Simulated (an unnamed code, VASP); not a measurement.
# Cross-check of In2Te3 (alpha-In2Te3 ferroelectric layer monolayer) between VASP and the unnamed code

Aim: how closely do two programs agree when they are given the same cell, functional and k mesh? The structure shown is the start of the unnamed-code relaxation below; VASP solves that cell, so the two are compared at the walk's first step.

Program: the unnamed code. Level of theory: plane waves, with VASP 6.6.1 beside it; PBE with D3(BJ). Results are calculated unless marked as measured.

## Step 1: Set-up

The cell holds 5 atoms: 3 Te and 2 In. Cell: a = 4.400 Å, b = 4.400 Å, c = 45.752 Å, α = 90.0°, β = 90.0°, γ = 120.0°. Vacuum lies along c.

## Step 2: unnamed code: relaxation, PBE with D3(BJ)

The unnamed code runs on its default PAW (the set named soft_2) files.

The two programs are compared at the cell with which this relaxation starts, whose forces are those of its first step.

File input.yaml:

```yaml
crystal:
  lattice:
    - [4.4, 0.0, 0.0]
    - [-2.2, 3.8105117767, 0.0]
    - [0.0, 0.0, 45.7523847111]
  atoms:
    - { symbol: Te, position: [0.0, 0.0, 0.4196502569] }
    - { symbol: In, position: [0.3333333333, 0.6666666667, 0.4511199784] }
    - { symbol: Te, position: [0.3333333333, 0.6666666667, 0.5123189742] }
    - { symbol: In, position: [0.6666666667, 0.3333333333, 0.5530287628] }
    - { symbol: Te, position: [0.0, 0.0, 0.5803497431] }
  periodic: [true, true, false]
kpoints:
  mp_grid: { grid: [12, 12, 1] }
hamiltonian:
  xc: pbe
  dispersion: d3bj
scf:
  occupations: { method: fermi_dirac, width: 0.05 }
  convergence: { dr2_threshold: 1.0e-09 }
relax:
  f_tol: 0.004
  max_steps: 90
  cell: {}
output:
  write_potential: true
  write_density: true
  volumetric_format: npy
```

Command:

```console
> dft run input.yaml --threads 4 --pin off --max-ram 6144MiB --backend cpu --events-out ev --progress --plain --runs-dir out
```

Numbers of over 12 decimals in the logs are rounded to 6 here.

The program printed:

```text
Warning: relax.cell: scf.convergence.dr2_threshold = 1e-9 eV is looser than the 1.66054889835e-10 eV advised for a relaxation that steers and ends on the stress (1e-10 eV for each atom of the cell: 5, times the square of relax.cell.stress_2d_tol = 0.05 N/m over 17.4 Å (the atoms' height at the walk's start and 5 Å past either face), 2.881e-2 GPa, over a crystal's default 0.05). What an SCF threshold leaves in a stress goes as its square root, and in the free energy as the threshold itself, and one threshold admits the most on a small cell: [figures from the program's tests cut] Set scf.convergence.dr2_threshold to 1.66054889835e-10 eV or tighter. [rest of the remark cut]
Engine: dft, x86_64-unknown-linux-gnu
Pseudopotentials: kind: paw
Pseudopotential: Te, paw, valence charge 16, recommended cutoff 420 eV (normal), Te.paw
Pseudopotential: In, paw, valence charge 13, recommended cutoff 420 eV (normal), In.paw
Functional definition: PBE
  parameter kappa = 0.804
  parameter beta = 0.066725
  exchange = pbe_x(kappa = kappa, mu = beta*pi^2/3)
  correlation = pbe_c(beta = beta)
Crystal: 5 atoms, lattice volume = 767.096 Å³
Basis set: ecut = 420 eV, 15135 PW (Γ), exchange–correlation on 60×60×640 points (8 copies of the dense FFT grid, shifted against one another)
Bands: 45, of which v1, the nominal top of the filled ones, is band 37 counted from 1 (36 counted from 0)
Symmetry: 6 space group operations
Space group: P3m1 (ITA 156), of the structure as read, at distance tolerance 9.2e-5 Å
k-points: 19 of 144 (time reversal used)
Non-local potential: Te, projectors of the file, l = 0: 2, l = 1: 2, l = 2: 2, l = 3: 2
Non-local potential: In, projectors of the file, l = 0: 2, l = 1: 2, l = 2: 2, l = 3: 2
PAW form: soft (Blöchl's): semilocal exchange-correlation on the pseudo side does not see the compensation charge
PAW one-centre angular grid: Te, 590 points (default); XC on 64 Gauss nodes
PAW one-centre angular grid: In, 590 points (default); XC on 64 Gauss nodes
Initial density: superposition of atomic densities (neutral atoms: chi_scale 0, normalization atom), corrected by the library's trained network
Initial wavefunctions: pseudopotential atomic-orbital guess
Functional: x = pbe(κ = 0.804, μ = 0.219515), c = pbe(β = 0.066725)
SCF iter   1: F=—  HF=-32138.142026 eV  |F-HF|=—  |Δ(HF+E_count)|=         —  Δρ=8.70e-4  dr2=6.58e-2  ethr=1.77e-3  ⟨swp⟩=13.3  Hψ=5094  notcnv=0  defer=22
preconditioner: auto → Resta (q_TF=auto, 1.848 Å⁻¹)  ε∞=1.5  [insulator: Δε(μ)=0.755 eV  Ē_g=12.727 eV  σ=0.050 eV  W_gap=1.00  n_scr=104 (ndim 8)  ℏωp=8.9 eV  f_vac=0.752  D(μ)=0.00/eV (n_scr^D=0)  ε∞_Penn≈1.5  vacuum switching on, ρ_ref=1.2e-2 e/Å³]
SCF iter   2: F=—  HF=-32138.176962 eV  |F-HF|=—  |Δ(HF+E_count)|=   3.49e-2  Δρ=1.62e-3  dr2=6.50e-1  ethr=8.89e-5  ⟨swp⟩=5.7  Hψ=2096  notcnv=0  defer=33
SCF iter   3: F=—  HF=-32138.133867 eV  |F-HF|=—  |Δ(HF+E_count)|=   4.31e-2  Δρ=4.46e-4  dr2=3.23e-2  ethr=8.89e-5  ⟨swp⟩=4.9  Hψ=1716  notcnv=0  defer=41
SCF iter   4: F=—  HF=-32138.131708 eV  |F-HF|=—  |Δ(HF+E_count)|=   2.16e-3  Δρ=2.32e-4  dr2=1.24e-3  ethr=4.36e-5  ⟨swp⟩=2.3  Hψ=1051  notcnv=0  defer=39
SCF iter   5: F=—  HF=-32138.131821 eV  |F-HF|=—  |Δ(HF+E_count)|=   1.13e-4  Δρ=1.07e-4  dr2=1.16e-4  ethr=1.67e-6  ⟨swp⟩=3.1  Hψ=1282  notcnv=0  defer=39
SCF iter   6: F=—  HF=-32138.131911 eV  |F-HF|=—  |Δ(HF+E_count)|=   8.96e-5  Δρ=3.97e-5  dr2=2.33e-5  ethr=1.56e-7  ⟨swp⟩=2.9  Hψ=1568  notcnv=0  defer=39
SCF iter   7: F=—  HF=-32138.131923 eV  |F-HF|=—  |Δ(HF+E_count)|=   1.21e-5  Δρ=1.35e-5  dr2=2.28e-6  ethr=3.15e-8  ⟨swp⟩=2.6  Hψ=1359  notcnv=0  defer=39
SCF iter   8: F=—  HF=-32138.132029 eV  |F-HF|=—  |Δ(HF+E_count)|=   1.06e-4  Δρ=4.56e-6  dr2=2.88e-7  ethr=3.08e-9  ⟨swp⟩=2.9  Hψ=1593  notcnv=0  defer=39
SCF iter   9: F=—  HF=-32138.132029 eV  |F-HF|=—  |Δ(HF+E_count)|=   1.91e-7  Δρ=1.98e-6  dr2=3.96e-8  ethr=3.89e-10  ⟨swp⟩=3.0  Hψ=1698  notcnv=0  defer=39
SCF iter  10: F=—  HF=-32138.132029 eV  |F-HF|=—  |Δ(HF+E_count)|=   9.98e-8  Δρ=6.00e-7  dr2=3.26e-9  ethr=5.35e-11  ⟨swp⟩=3.8  Hψ=1928  notcnv=0  defer=39
SCF iter  11: F=-32138.132029 eV  HF=-32138.132029 eV  |F-HF|=9.90e-10  |Δ(HF+E_count)|=   7.76e-9  Δρ=1.74e-7  dr2=8.27e-10  ethr=1.35e-12  ⟨swp⟩=11.1  Hψ=5672  notcnv=0
SCF 1 converged in 11 iterations: F = -32138.132029 eV  dr2 = 8.27e-10
[...]
SCF 6 converged in 7 iterations: F = -32138.300557 eV  dr2 = 3.11e-10
relax step   6: F+E_penalty+E_count = -32138.30055725 eV  Δ(F+E_penalty+E_count) = -5.226e-6 eV  max|allowed force component| = 4.520e-3 eV/Å  Δτ_max = 0.0015 Å  P = +0.003 N/m  Ω = 742.390 Å³  energy of the carried Pulay correction = +1.077e-3 eV  fix = [c, alpha, beta]  reactions: c +0.000 N/m  (7 SCF iters, accepted)
[...]
relax step   7: F+E_penalty+E_count = -32138.30055779 eV  Δ(F+E_penalty+E_count) = -5.386e-7 eV  max|allowed force component| = 3.991e-4 eV/Å  Δτ_max = 0.0003 Å  P = +0.001 N/m  Ω = 742.402 Å³  energy of the carried Pulay correction = +1.077e-3 eV  fix = [c, alpha, beta]  reactions: c +0.000 N/m  (6 SCF iters, accepted)
[...]
relax step   8: F+E_penalty+E_count = -32138.29948942 eV  Δ(F+E_penalty+E_count) = +1.068e-3 eV  max|allowed force component| = 4.543e-4 eV/Å  Δτ_max = 0.0000 Å  P = -0.001 N/m  Ω = 742.402 Å³  fix = [c, alpha, beta]  reactions: c -0.000 N/m  stress off target by 6.55e-4 N/m on what of the cell is left free  SCF on the basis re-selected at this cell (its energy is not comparable with the rows above)  (7 SCF iters)
basis re-selected at this cell: Δ(F+E_penalty+E_count) = +1.068e-3 eV, ΔP = -0.001 N/m vs the last step (what re-selecting the basis moved, of the pressure what is left beyond the Pulay correction that the steps carried, after the strain that the cell walked since its last selection, with what the two solves' SCF thresholds leave and, on support functions, any second-order correction that the steps lacked; it is no m [...]
SCF converged after 7 iterations
Free energy (F): -32138.299489 eV
Harris-Foulkes:  -32138.299489 eV  (|F-HF|=5.09e-11)
Internal energy: -32138.299432 eV  (E = F + TS)
E sigma→0 (E₀):  -32138.299461 eV
Entropy (-TS):   -0.000058 eV (-0.012 meV/atom)
Fermi energy:    -4.622460 eV
--- Per-component energies (eV) ---
  E_band       = -1859.647536
  E_kinetic    = 1026.400982
  E_local      = -256793.775113  (includes V_loc(G=0)·N_el)
  E_nonlocal   = -195.007243
  E_hartree    = 128180.765608
  E_xc         = -801.683325
  E_vxc        = -508.629567  (∫ρ·V_xc dr)
  E_paw        = -22299.093353  (= ΣΔE_a)
  E_vpaw       = -1750.169367  (= ΣTr[D̂ρ^β])
  E_aug_tail   = -0.000520  (compensation charges beyond the density's cutoff)
  E_ewald      = 118745.505251
  E_disp       = -1.411719  (pairwise vdW)
  E_smearing   = -0.000058  (= −TS)
  E_closure    = -0.000000  (closes the sum)
  Σ components = -32138.299489   (vs F -32138.299489, Δ=0.00e0)
--- Forces (eV/Å), atoms counted from 1 ---
  atom   1  Te     0.00000000    -0.00000000    -0.00000918
  atom   2  In     0.00000000     0.00000000     0.00024629
  atom   3  Te     0.00000000    -0.00000000    -0.00045385
  atom   4  In     0.00000000     0.00000000     0.00001520
  atom   5  Te     0.00000000     0.00000000     0.00020388
  max |Σ_I F_I| component: 2.34e-6 eV/Å
--- 2D stress c σ (N/m, compression-positive) ---
       -0.000655      -0.000000      -0.000000
       -0.000000      -0.000655       0.000000
       -0.000000       0.000000      -0.000000
  P = ½ c Tr σ = -0.0007 N/m
--- Band table (eV; the first three rows and the last of 19) ---
  k-point 0: bands = [... 33 lower, -5.3817, -5.3817, -5.1394, -5.1394, -4.2993, -3.4906, -2.0191, -1.4097, ... 4 higher]
  k-point 1: bands = [... 33 lower, -5.8437, -5.5943, -5.3729, -5.0491, -3.9571, -3.1600, -1.7727, -1.6301, ... 4 higher]
  k-point 2: bands = [... 33 lower, -6.1906, -5.9446, -5.8138, -5.0160, -3.6219, -2.9349, -2.0622, -1.3133, ... 4 higher]
  k-point 18: bands = [... 33 lower, -7.4138, -7.1056, -6.7075, -5.5200, -3.5422, -3.3618, -1.8420, -1.0241, ... 4 higher]
  the weakly bound empty levels are not read free of the cell's end (no_gap_told)
--- Relaxed structure (7 steps of the walk, 7 accepted, 1 SCFs on fresh bases) ---
  F+E_penalty+E_count = -32138.29948942 eV   max|allowed force component| = 4.543e-4 eV/Å   (the final SCF, on the basis selected at the relaxed cell)
  cell:  # Å, volume = 742.4018 Å³
    - [4.328599, 0, 0]
    - [-2.164299, 3.748676, 0]
    - [0, 0, 45.7523847111]
  atoms:
    - { symbol: Te, position: [-1.36566937263821e-17, -3.330669073907782e-17, 0.421140] }
    - { symbol: In, position: [0.333333, 0.666667, 0.451369] }
    - { symbol: Te, position: [0.333333, 0.666667, 0.511129] }
    - { symbol: In, position: [0.666667, 0.333333, 0.550189] }
    - { symbol: Te, position: [-1.303973053049017e-17, -3.330669073907782e-17, 0.582641] }
```

Elapsed: 92 s, on 4 threads of Intel Xeon Platinum 8488C (Sapphire Rapids), shared host; peak memory 1.5 GiB.

## Step 3: VASP: single point, PBE with D3(BJ), start cell

The same cell, functional, mesh and smearing now go to VASP, with its own data sets.

Lines of VASP's logs that name or quote its potential files are left out.

File INCAR:

```
SYSTEM = In2Te3
PREC = Accurate
ENCUT = 400
EDIFF = 1E-06
NELM = 120
ISMEAR = -1
SIGMA = 0.05
LREAL = .FALSE.
ALGO = Normal
GGA = PE
IVDW = 12
NBANDS = 28
LORBIT = 11
LWAVE = .FALSE.
LCHARG = .FALSE.
ISIF = 2
LDIPOL = .TRUE.
IDIPOL = 3
DIPOL = 0.5 0.5 0.503
LVHAR = .TRUE.
LASPH = .TRUE.
GGA_COMPAT = .FALSE.
EFERMI = MIDGAP
NELMDL = -8
KPAR = 2
```

File POSCAR:

```
In2Te3
1.0
    4.4000000000      0.0000000000      0.0000000000
   -2.2000000000      3.8105120000      0.0000000000
    0.0000000000      0.0000000000     45.7523850000
Te In
3 2
Direct
    0.9999999563      0.9999999125      0.4196502543
    0.3333332896      0.6666665792      0.5123189753
    0.9999999563      0.9999999125      0.5803497457
    0.3333332896      0.6666665792      0.4511199799
    0.6666666229      0.3333332459      0.5530287656
```

File KPOINTS:

```
Automatic mesh
0
Gamma
12 12 1
0 0 0
```

Potentials, in the order of the species: Te and In_d (PBE family, release 64).

Command:

```console
> mpirun -np 2 vasp_std
```

The program printed:

```text
[banner, memory and clock lines left out]
running    2 mpi-ranks, on    1 nodes
 distrk:  each k-point on    1 cores,    2 groups
 distr:  one band on    1 cores,    1 groups

 POSCAR found type information on POSCAR TeIn
 POSCAR found :  2 types and       5 ions
 LDA part: xc-table for (Slater+PW92), standard interpolation
 POSCAR, INCAR and KPOINTS ok, starting setup
 FFT: planning ... GRIDC
 FFT: planning ... GRID_SOFT
 FFT: planning ... GRID
 WAVECAR not read
 entering main loop
       N       E                     dE             d eps       ncg     rms          rms(c)
DAV:   1     0.285047745058E+03    0.28505E+03   -0.14023E+04  1392   0.915E+02
DAV:   2     0.122147425390E+02   -0.27283E+03   -0.26912E+03  1388   0.255E+02
DAV:   3    -0.150555761684E+02   -0.27270E+02   -0.27098E+02  1308   0.990E+01
DAV:   4    -0.161135317730E+02   -0.10580E+01   -0.10571E+01  1448   0.231E+01
DAV:   5    -0.161367564163E+02   -0.23225E-01   -0.23223E-01  1612   0.330E+00
DAV:   6    -0.161373413069E+02   -0.58489E-03   -0.58488E-03  1612   0.436E-01
DAV:   7    -0.161373641609E+02   -0.22854E-04   -0.22854E-04  1648   0.868E-02
DAV:   8    -0.161373651096E+02   -0.94868E-06   -0.94877E-06  1348   0.161E-02    0.818E+00
DAV:   9    -0.157816043352E+02    0.35576E+00   -0.76935E-01  1440   0.110E+01    0.530E+00
DAV:  10    -0.157681397561E+02    0.13465E-01   -0.65346E-01  1420   0.538E+00    0.125E+00
DAV:  11    -0.157557996024E+02    0.12340E-01   -0.99237E-02  1480   0.303E+00    0.829E-01
DAV:  12    -0.157531549012E+02    0.26447E-02   -0.16587E-02  1376   0.967E-01    0.650E-01
DAV:  13    -0.157534963509E+02   -0.34145E-03   -0.34942E-03  1248   0.309E-01    0.126E-01
DAV:  14    -0.157533496596E+02    0.14669E-03   -0.15457E-03  1384   0.421E-01    0.100E-01
[...]
DAV:  20    -0.157535961534E+02   -0.53892E-04   -0.52218E-06   936   0.832E-03    0.865E-03
DAV:  21    -0.157536087342E+02   -0.12581E-04   -0.74392E-07   896   0.394E-03    0.272E-03
DAV:  22    -0.157536191125E+02   -0.10378E-04   -0.24656E-07   792   0.279E-03    0.395E-03
DAV:  23    -0.157536341109E+02   -0.14998E-04   -0.81598E-07   908   0.321E-03    0.175E-03
DAV:  24    -0.157536388823E+02   -0.47713E-05   -0.10302E-07   844   0.143E-03    0.217E-03
DAV:  25    -0.157536419775E+02   -0.30953E-05   -0.62622E-08   756   0.147E-03    0.708E-04
DAV:  26    -0.157536444794E+02   -0.25019E-05   -0.44762E-08   784   0.102E-03    0.130E-03
DAV:  27    -0.157536453247E+02   -0.84521E-06   -0.74665E-09   716   0.728E-04
   1 F= -.17110018E+02 E0= -.17109980E+02  d E =-.744219E-04
```

From OUTCAR (step 3):

```text
ion  position               nearest neighbor table
   1  1.000  1.000  0.420-   4 2.92   4 2.92   4 2.92
   2  0.333  0.667  0.512-   4 2.80   5 3.15   5 3.15   5 3.15
   3  1.000  1.000  0.580-   5 2.83   5 2.83   5 2.83
   4  0.333  0.667  0.451-   2 2.80   1 2.92   1 2.92   1 2.92
   5  0.667  0.333  0.553-   3 2.83   3 2.83   3 2.83   2 3.15   2 3.15   2 3.15

  LATTYP: Found a hexagonal cell.
 ALAT       =     4.4000000000
 C/A-ratio  =    10.3982693182

 Subroutine GETGRP returns: Found  6 space group operations
 (whereof  6 operations were pure point group operations)

The static configuration has the point symmetry C_3v.

 Found     19 irreducible k-points:

   k-points           NKPTS =     19   k-points in BZ     NKDIM =     19   number of bands    NBANDS=     28

   dimension x,y,z NGX =    30 NGY =   30 NGZ =  300
   dimension x,y,z NGXF=    60 NGYF=   60 NGZF=  600

   ENCUT  =  400.0 eV  29.40 Ry    5.42 a.u.   7.18  7.18 74.61*2*pi/ulx,y,z

   NELECT =      44.0000    total number of electrons

 k-points in reciprocal lattice and weights: Automatic mesh
   0.00000000  0.00000000  0.00000000       0.007
   0.08333333  0.00000000  0.00000000       0.042
   0.16666667  0.00000000  0.00000000       0.042
   0.25000000  0.00000000  0.00000000       0.042
   0.33333333  0.00000000  0.00000000       0.042
   0.41666667  0.00000000  0.00000000       0.042
   0.50000000  0.00000000  0.00000000       0.021
   0.08333333  0.08333333  0.00000000       0.042
   0.16666667  0.08333333  0.00000000       0.083
[...]
0.33333333  0.25000000  0.00000000       0.083
   0.33333333  0.33333333  0.00000000       0.014

 dipolmoment           0.000000      0.000000      0.042747 electrons x Angstroem

 average (electrostatic) potential at core
       1 -97.0404       2 -96.4286       3 -96.7095       4-104.2173       5-104.0545

 E-fermi :  -2.4732

 k-point     1 :       0.0000    0.0000    0.0000
  band No.  band energies     occupation
    ...
     18      -3.7507      2.00000
     19      -3.7031      2.00000
     20      -3.7031      2.00000
     21      -2.9378      1.99982
     22      -2.9378      1.99982
     23      -2.2150      0.01137
     24      -1.6661      0.00000
     25       0.0730      0.00000
     26       0.7807      0.00000
     27       0.7807      0.00000
    ...

 k-point     2 :       0.0833    0.0000    0.0000
  band No.  band energies     occupation
    ...
     18      -3.8998      2.00000
     19      -3.8472      2.00000
     20      -3.7962      2.00000
     21      -3.1305      2.00000
     22      -2.8923      1.99954
     23      -1.8598      0.00001
     24      -1.3026      0.00000
     25       0.2972      0.00000
     26       0.5319      0.00000
     27       0.9036      0.00000
    ...

 k-point     3 :       0.1667    0.0000    0.0000
  band No.  band energies     occupation
    ...
     18      -4.2304      2.00000
     19      -4.0041      2.00000
     20      -3.9541      2.00000
     21      -3.4912      2.00000
     22      -2.8584      1.99910
     23      -1.4929      0.00000
     24      -0.9752      0.00000
     25       0.1833      0.00000
     26       0.6610      0.00000
     27       1.1864      0.00000
    ...

 Edisp (eV)   -1.35637

  Total      -0.69076    -0.69076    -0.94471    -0.00000     0.00000     0.00000
  in kB      -1.44274    -1.44274    -1.97315    -0.00000     0.00000     0.00000
  external pressure =       -1.62 kB  Pullay stress =        0.00 kB

  energy-cutoff  :      400.00
  volume of cell :      767.10
      direct lattice vectors                 reciprocal lattice vectors
     4.400000000  0.000000000  0.000000000     0.227272727  0.131215963  0.000000000
    -2.200000000  3.810512000  0.000000000     0.000000000  0.262431925  0.000000000
     0.000000000  0.000000000 45.752385000     0.000000000  0.000000000  0.021856784

 POSITION                                       TOTAL-FORCE (eV/Angst)
 -----------------------------------------------------------------------------------
      2.20000      3.81051     19.20000        -0.000000     -0.000000      0.469237
      0.00000      2.54034     23.43982        -0.000000      0.000000     -0.300642
      2.20000      3.81051     26.55238         0.000000      0.000000      0.999126
      0.00000      2.54034     20.63982         0.000000     -0.000000     -0.033243
      2.20000      1.27017     25.30238         0.000000     -0.000000     -1.134478
 -----------------------------------------------------------------------------------
    total drift:                                0.000000      0.000561      0.002381

  FREE ENERGIE OF THE ION-ELECTRON SYSTEM (eV)
  ---------------------------------------------------
  free  energy   TOTEN  =       -17.1100175642 eV

  energy  without entropy=      -17.1099431423  energy(sigma->0) =      -17.10998035

 vacuum level on the upper side and lower side of the slab         2.443         1.982

 total charge
# of ion       s       p       d       tot
------------------------------------------
    1        1.383   1.967   0.017   3.367
    2        1.383   1.980   0.018   3.381
    3        1.380   2.013   0.021   3.414
    4        0.858   0.582   9.874  11.314
    5        0.807   0.606   9.899  11.312
--------------------------------------------------
tot          5.811   7.148  19.829  32.788

[... 3 further parts left out ...]
```

## Step 4: Side by side

Known differences besides the potentials themselves: the unnamed code cuts the interaction across the vacuum, VASP repeats the sheet with a dipole correction (LDIPOL); the data sets hold 74 valence electrons in the unnamed code (on its default PAW (the set named soft_2) files) and 44 in VASP; the cutoff is 420 eV in the unnamed code and 400 eV in VASP. Total energies have different zeros and are not compared.

Forces (eV/Å; atoms numbered as in POSCAR):

```
atom       unnamed x, y, z          VASP x, y, z
 Te1   0.000, 0.000, 0.480   0.000, 0.000, 0.469
 Te2  0.000, 0.000, -0.303  0.000, 0.000, -0.301
 Te3   0.000, 0.000, 0.995   0.000, 0.000, 0.999
 In4  0.000, 0.000, -0.039  0.000, 0.000, -0.033
 In5  0.000, 0.000, -1.133  0.000, 0.000, -1.134
```

The forces differ by 3.4 meV/Å r.m.s., which is 0.8 % of the r.m.s. force of 0.416 eV/Å (both taken over all components). Where the cell holds vacuum, a pressure given here is an average over it and none of the material.

## Step 5: Summary of results

| Item | Value |
| --- | --- |
| r.m.s. force difference (single point, PBE with D3(BJ), start cell) | 0.81 % of the r.m.s. force |

What this shows: The r.m.s. force difference is 0.81 % of the r.m.s. force (single point, PBE with D3(BJ), start cell), within the 3 % picked in this series as the mark of a large difference. The data sets hold unlike numbers of valence electrons (74 in the unnamed code and 44 in VASP), so part of the differences may come from the potentials. How closely two codes agree says nothing of how well the functional describes the real material.

[Lines on the potential files, build, host, timing and source positions are cut from VASP's logs without a mark.]

[Logs are printed without paths, hosts, clocks, repeated set-up lines and the standing remarks that a program may print on its own settings, such as how far it seeks lower states.]

[Hosts, paths, dates, database ids (printed as entryN), source tags and the programs' standing remarks are cut or masked in the printed files.]

[VASP runs that did not converge can be left out without a line of their own.]
